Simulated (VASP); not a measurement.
VASP runs on SnSe₂ (space group P-3m1) share one base input (PBE GGA, plane waves, VASP's PBE PAW potentials (set 64)) and change the settings named in each case.

File POSCAR:
```
SnSe2
12.7084340
  0.2961740998   0.0000000000   0.0000000000
 -0.1480870893   0.2564943092   0.0000000000
  0.0000000000   0.0000000000   0.5000000000
Sn Se
1 2
Cart
  0.0000000000   0.0000000000   0.0000000000
  0.1480871849   0.0854980176   0.3785500000
 -0.0000001743   0.1709962916   0.1214500000
```

File KPOINTS:
```
Regular mesh
0
gamma
8 8 4
```

### INCAR
```
SYSTEM = SnSe2
PREC = Accurate
ENCUT = 300
EDIFF = 1E-6
NELM = 100
ALGO = Normal
LREAL = .FALSE.
LASPH = .TRUE.
ISMEAR = 0
SIGMA = 0.01
GGA = PE
LMAXMIX = 4
LWAVE = .FALSE.
LCHARG = .FALSE.
ISIF = 2
```

POTCAR, in this order: Sn_d Se (PBE.64 set). Program: vasp_std.

```
change                                                                                                                          E(σ→0) (eV/atom)  pressure (GPa)  largest force (eV/Å)
------------------------------------------------------------------------------------------------------------------------------  ----------------  --------------  --------------------
base run                                                                                                                                 -3.9072            6.38                 0.871
GGA = PS                                                                                                                                 -4.3077            3.43                 0.663
GGA_COMPAT = .FALSE., LNONCOLLINEAR = .TRUE., LSORBIT = .TRUE., MAGMOM = 0.0 0.0 0.0 0.0 0.0 0.0 0.0 0.0 0.0, program vasp_ncl           -3.9367            6.42                 0.877
KPOINTS 4×4×2 Γ-centred mesh                                                                                                             -3.8705            6.79                 0.823
```
 Energies of different potentials or functionals have different zeros.  Unless said otherwise, spin-orbit coupling is left out, though it shifts the bands of the heavy elements here. At 300 eV the pressure can carry a Pulay error.

Left out are runs that ran out of time, are held back, or changed the cell or the kind of run, fixed moments of cells without a moment, rows past the twelfth, gaps on odd meshes, pressures of charged cells and columns that move by less than the noise.

The structure comes from a computed database's SnSe2 entry; how it stands against other phases isn't given here. The cell was not relaxed at this level, forces remain on its atoms, its lattice was scaled by up to 2.5 %.
